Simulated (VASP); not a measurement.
# Sr3Be (Fm-3m) in VASP: further runs

The runs below take Sr3Be through single point, with PBEsol.

All numbers are computed with VASP 6.6.1; they aren't measurements. Logs are shortened: lines on timing, memory, paths and dates and some standing lists are left out, and cuts for length are marked.

## Step 1: The cell of the first run

Symmetry: Fm-3m, No. 225, cubic system. Conventional cell: a = 8.274 Å, b = 8.274 Å, c = 8.274 Å, α = 90.00°, β = 90.00°, γ = 90.00°. Be (site symmetry m-3m) has 14 Sr at 3.58 to 4.14 Å within 4.7 Å. Within 4.7 Å of Sr (site symmetry m-3m) lie 8 Sr at 3.58 Å and 6 Be at 4.14 Å. Within 4.7 Å of Sr (site symmetry -43m) lie 4 Be at 3.58 Å and 10 Sr at 3.58 to 4.14 Å.

## Step 2: Single point, PBEsol

Contents of INCAR:

```
SYSTEM = Sr3Be
PREC = Accurate ; ENCUT = 520
EDIFF = 1E-6 ; ISMEAR = -1
SIGMA = 0.1 ; LREAL = .False.
LASPH = .True. ; NELM = 100
ALGO = Normal ; ISIF = 2
LWAVE = .False. ; LCHARG = .True.
GGA = PS ; LELF = .True.
LVHAR = .True. ; NBANDS = 24
```

Contents of KPOINTS:

```
regular mesh
0
Gamma
  5 5 5
  0 0 0
```

Contents of POSCAR:

```
Sr3Be
1.0
    0.0000000000      4.1369822560      4.1369822560
    4.1369822560      0.0000000000      4.1369822560
    4.1369822560      4.1369822560      0.0000000000
Be Sr
1 3
Direct
    0.0000000000      0.0000000000      0.0000000000
    0.5000000000      0.5000000000      0.5000000000
    0.2500000000      0.2500000000      0.2500000000
    0.7500000000      0.7500000000      0.7500000000
```

Potentials or basis: VASP PAW PBE potentials, release 64 (Be, Sr_sv).

Started as:

```console
> cat potpaw_PBE.64/Be/POTCAR potpaw_PBE.64/Sr_sv/POTCAR > POTCAR
> mpirun -np 1 vasp_std > vasp.out
```

OUTCAR:

```text
SYSTEM = Sr3Be
   PREC = Accurate
   ENCUT = 520
   EDIFF = 1E-6
   ISMEAR = -1
   LREAL = .False.
   LASPH = .True.
   NELM = 100
   ISIF = 2
   GGA = PS

 ion  position               nearest neighbor table
   1  0.000  0.000  0.000-   4 3.58   4 3.58   4 3.58   3 3.58   4 3.58   3 3.58   3 3.58   3 3.58

   2  0.500  0.500  0.500-   3 3.58   3 3.58   3 3.58   3 3.58   4 3.58   4 3.58   4 3.58   4 3.58

   3  0.250  0.250  0.250-   1 3.58   1 3.58   1 3.58   1 3.58   2 3.58   2 3.58   2 3.58   2 3.58
                             4 4.14   4 4.14   4 4.14   4 4.14   4 4.14   4 4.14
   4  0.750  0.750  0.750-   2 3.58   2 3.58   2 3.58   1 3.58   2 3.58   1 3.58   1 3.58   1 3.58
                             3 4.14   3 4.14   3 4.14   3 4.14   3 4.14   3 4.14

  LATTYP: Found a face centered cubic cell.
 ALAT       =     8.2739645120

  Lattice vectors:

 A1 = (   0.0000000000,   4.1369822560,   4.1369822560)
 A2 = (   4.1369822560,   0.0000000000,   4.1369822560)
 A3 = (   4.1369822560,   4.1369822560,   0.0000000000)

Analysis of symmetry for initial positions (statically):
=====================================================================
 Subroutine PRICEL returns:
 Original cell was already a primitive cell.

 Routine SETGRP: Setting up the symmetry group for a
 face centered cubic supercell.

 Subroutine GETGRP returns: Found 48 space group operations
 (whereof 48 operations were pure point group operations)
 out of a pool of 48 trial point group operations.

The static configuration has the point symmetry O_h .

Analysis of symmetry for dynamics (positions and initial velocities):
=====================================================================
 Subroutine PRICEL returns:
 Original cell was already a primitive cell.

 Routine SETGRP: Setting up the symmetry group for a
 face centered cubic supercell.

 Subroutine GETGRP returns: Found 48 space group operations
 (whereof 48 operations were pure point group operations)
 out of a pool of 48 trial point group operations.

The dynamic configuration has the point symmetry O_h .

 Subroutine INISYM returns: Found 48 space group operations
 (whereof 48 operations are pure point group operations),
 and found     1 'primitive' translations

----------------------------------------------------------------------------------------

                                     Primitive cell

  volume of cell :     141.6058

  direct lattice vectors                    reciprocal lattice vectors
     0.000000000  4.136982256  4.136982256    -0.120861045  0.120861045  0.120861045
     4.136982256  0.000000000  4.136982256     0.120861045 -0.120861045  0.120861045
     4.136982256  4.136982256  0.000000000     0.120861045  0.120861045 -0.120861045

  length of vectors
     5.850576414  5.850576414  5.850576414     0.209337471  0.209337471  0.209337471

  position of ions in fractional coordinates (direct lattice)
     0.000000000  0.000000000  0.000000000
     0.500000000  0.500000000  0.500000000
     0.250000000  0.250000000  0.250000000
     0.750000000  0.750000000  0.750000000

  ion indices of the primitive-cell ions
   primitive index   ion index
                 1           1
                 2           2
                 3           3
                 4           4

----------------------------------------------------------------------------------------

 KPOINTS: regular mesh

Automatic generation of k-mesh.
 Grid dimensions read from file:
 generate k-points for:    5    5    5

 Generating k-lattice:

  Cartesian coordinates                     Fractional coordinates (reciprocal lattice)
    -0.024172209  0.024172209  0.024172209     0.200000000  0.000000000  0.000000000
     0.024172209 -0.024172209  0.024172209     0.000000000  0.200000000  0.000000000
     0.024172209  0.024172209 -0.024172209     0.000000000  0.000000000  0.200000000

  Length of vectors
     0.041867494  0.041867494  0.041867494

  Shift w.r.t. Gamma in fractional coordinates (k-lattice)
     0.000000000  0.000000000  0.000000000

 Subroutine IBZKPT returns following result:
 ===========================================

 Found     10 irreducible k-points:

 Following reciprocal coordinates:
            Coordinates               Weight
  0.000000  0.000000  0.000000      1.000000
  0.200000  0.000000  0.000000      8.000000
  0.400000  0.000000  0.000000      8.000000
  0.200000  0.200000  0.000000      6.000000
  0.400000  0.200000  0.000000     24.000000
 -0.400000  0.200000  0.000000     24.000000
 -0.200000  0.200000  0.000000     12.000000
  0.400000  0.400000  0.000000      6.000000
 -0.400000  0.400000  0.000000     12.000000
 -0.400000  0.400000  0.200000     24.000000
   k-points           NKPTS =     10   k-points in BZ     NKDIM =     10   number of bands    NBANDS=     24
   number of dos      NEDOS =    301   number of ions     NIONS =      4
   total plane-waves  NPLWV = 110592
   dimension x,y,z NGX =    48 NGY =   48 NGZ =   48
   dimension x,y,z NGXF=    96 NGYF=   96 NGZF=   96
   ions per type =               1   3
   NGX,Y,Z   is equivalent  to a cutoff of  13.64, 13.64, 13.64 a.u.
   NGXF,Y,Z  is equivalent  to a cutoff of  27.28, 27.28, 27.28 a.u.
 SYSTEM =  Sr3Be
   PREC   = accura    normal or accurate (medium, high low for compatibility)
   ISTART =      0    job   : 0-new  1-cont  2-samecut
   ICHARG =      2    charge: 1-file 2-atom 10-const
   ISPIN  =      1    spin polarized calculation?
   LNONCOLLINEAR =      F non collinear calculations
   LSORBIT =      F    spin-orbit coupling
   LASPH  =      T    aspherical Exc in radial PAW
   ENCUT  =  520.0 eV  38.22 Ry    6.18 a.u.  10.88 10.88 10.88*2*pi/ulx,y,z
   NELM   =    100;   NELMIN=  2; NELMDL= -5     # of ELM steps
   EDIFF  = 0.1E-05   stopping-criterion for ELM
   LREAL  =      F    real-space projection
   EDIFFG = 0.1E-04   stopping-criterion for IOM
   NSW    =      0    number of steps for IOM
   IBRION =     -1    ionic relax: 0-MD 1-quasi-New 2-CG
   NFREE  =      0    steps in history (QN), initial steepest desc. (CG)
   ISIF   =      2    stress and relaxation
   ISYM   =      2    0-nonsym 1-usesym 2-fastsym
   POTIM  = 0.5000    time-step for ionic-motion
   TEBEG  =    0.0;   TEEND  =   0.0 temperature during run
   PSTRESS=    0.0 pullay stress
   NELECT =      32.0000    total number of electrons
   NUPDOWN=      -1.0000    fix difference up-down
   EMIN   =  10.00;   EMAX   =-10.00  energy-range for DOS
   EFERMI =   0.00;   METHOD = LEGACY
   ISMEAR =    -1;   SIGMA  =   0.10  broadening in eV -4-tet -1-fermi 0-gaus
   EFERMI_NEDOS =   21; number of points for ismear=-14 and -15
   IALGO  =     38    algorithm
   IMIX   =      4    mixing-type and parameters
     AMIX     =   0.40;   BMIX     =  1.00
     AMIX_MAG =   1.60;   BMIX_MAG =  1.00
  volume/ion in A,a.u.               =      35.40       238.90
  Fermi-wavevector in a.u.,A,eV,Ry     =   0.997159  1.884358 13.528633  0.994326
  Thomas-Fermi vector in A             =   2.129297
   LORBIT       =      0    0 simple, 1 ext, 2 COOP (PROOUT), +10 PAW based schemes
   GGA     = PS    functional components
   LHFCALC =     F    Hartree Fock is set to
   AEXX    =    0.0000 exact exchange contribution
   IVDW    =     0    specifies the selected vdW correction
   LEPSILON=     F    determine dielectric tensor
   LRPA    =     F    only Hartree local field effects (RPA)
 non-spin polarized calculation
  energy-cutoff  :      520.00
  volume of cell :      141.61
 maximum number of plane-waves:      3841
 NGX is ok and might be reduce to    48
   NGX = 21   NGY = 21   NGZ = 21

 number of electron      32.0000000 magnetization

 Free energy of the ion-electron system (eV)
  ---------------------------------------------------
  ext. energy  EPLUGINS =         0.00000000
  ---------------------------------------------------
  free energy    TOTEN  =        -7.55250467 eV

  energy without entropy =       -7.42093090  energy(sigma->0) =       -7.48671779

 E-fermi :   2.2755     XC(G=0):  -8.3639

 val. band max:        2.2734429126   @ k =   0.2000   0.2000   0.0000
 cond. band min:       2.2877668172   @ k =   0.0000   0.0000   0.0000
 fundamental gap:      0.0143239047
 Fermi energy:         2.2755045973

 k-point     1 :       0.0000    0.0000    0.0000
  band No.  band energies     occupation
      1     -34.0395      2.00000
      2     -33.6231      2.00000
      3     -33.6098      2.00000
      4     -16.1748      2.00000
      5     -16.1748      2.00000
      6     -16.1748      2.00000
[... 16 lines left out ...]
     23       6.5624      0.00000
     24       6.5625      0.00000

 k-point     2 :       0.2000    0.0000    0.0000
  band No.  band energies     occupation
      1     -34.0371      2.00000
      2     -33.6235      2.00000
      3     -33.6120      2.00000
      4     -16.1889      2.00000
      5     -16.1889      2.00000
      6     -16.1838      2.00000
[... 16 lines left out ...]
     23       5.4166      0.00000
     24       5.9669      0.00000

 k-point     3 :       0.4000    0.0000    0.0000
  band No.  band energies     occupation
      1     -34.0332      2.00000
      2     -33.6225      2.00000
      3     -33.6172      2.00000
      4     -16.2097      2.00000
      5     -16.2097      2.00000
      6     -16.1843      2.00000
[... 16 lines left out ...]
     23       5.2103      0.00000
     24       5.2103      0.00000
[... 136 lines left out ...]
 k-point     9 :      -0.4000    0.4000    0.0000
  band No.  band energies     occupation
      1     -34.0303      2.00000
      2     -33.6238      2.00000
      3     -33.6189      2.00000
      4     -16.2531      2.00000
      5     -16.2481      2.00000
      6     -16.1396      2.00000
[... 16 lines left out ...]
     23       4.8244      0.00000
     24       5.5892      0.00000

 k-point    10 :      -0.4000    0.4000    0.2000
  band No.  band energies     occupation
      1     -34.0308      2.00000
      2     -33.6227      2.00000
      3     -33.6195      2.00000
      4     -16.2557      2.00000
      5     -16.2107      2.00000
      6     -16.1716      2.00000
[... 16 lines left out ...]
     23       4.8240      0.00000
     24       5.3459      0.00000

------------------------ aborting loop because EDIFF is reached ----------------------------------------

  FORCE on cell =-STRESS in cart. coord.  units (eV):
  Direction    XX          YY          ZZ          XY          YZ          ZX
  --------------------------------------------------------------------------------------
  -------------------------------------------------------------------------------------
  Total        0.1491763      0.1491763      0.1491763     -0.0000000      0.0000000     -0.0000000
  in kB        1.6878324      1.6878324      1.6878324     -0.0000000      0.0000000     -0.0000000
  external PRESSURE =       1.6878324 kB  Pullay stress =       0.0000000 kB

 VOLUME and BASIS-vectors are now :
 -----------------------------------------------------------------------------
  energy-cutoff  :      520.00
  volume of cell :      141.61
      direct lattice vectors                 reciprocal lattice vectors
     0.000000000  4.136982256  4.136982256    -0.120861045  0.120861045  0.120861045
     4.136982256  0.000000000  4.136982256     0.120861045 -0.120861045  0.120861045
     4.136982256  4.136982256  0.000000000     0.120861045  0.120861045 -0.120861045

 POSITION                                       TOTAL-FORCE (eV/Angst)
 -----------------------------------------------------------------------------------
      0.00000      0.00000      0.00000        -0.000000      0.000000     -0.000000
      4.13698      4.13698      4.13698        -0.000000      0.000000     -0.000000
      2.06849      2.06849      2.06849         0.000000      0.000000      0.000000
      6.20547      6.20547      6.20547        -0.000000     -0.000000     -0.000000
 -----------------------------------------------------------------------------------
    total drift:                               -0.000000     -0.000000     -0.000000

  FREE ENERGIE OF THE ION-ELECTRON SYSTEM (eV)
  ---------------------------------------------------
  free  energy   TOTEN  =        -7.5525046705 eV

  energy  without entropy=       -7.4209309039  energy(sigma->0) =       -7.48671779
```

Run time: 60 s. Hardware: 1 thread of Intel Xeon Platinum 8259CL at 2.50GHz (Skylake/Cascade Lake), shared host; peak memory 0.31 GiB.

Results:

* Free energy: -7.5525 eV
* Pressure: 0.2 GPa

Caveat: the PAW data sets were made with another functional, which shifts forces and pressure a little.

(Part 1 of 2 ends here.)
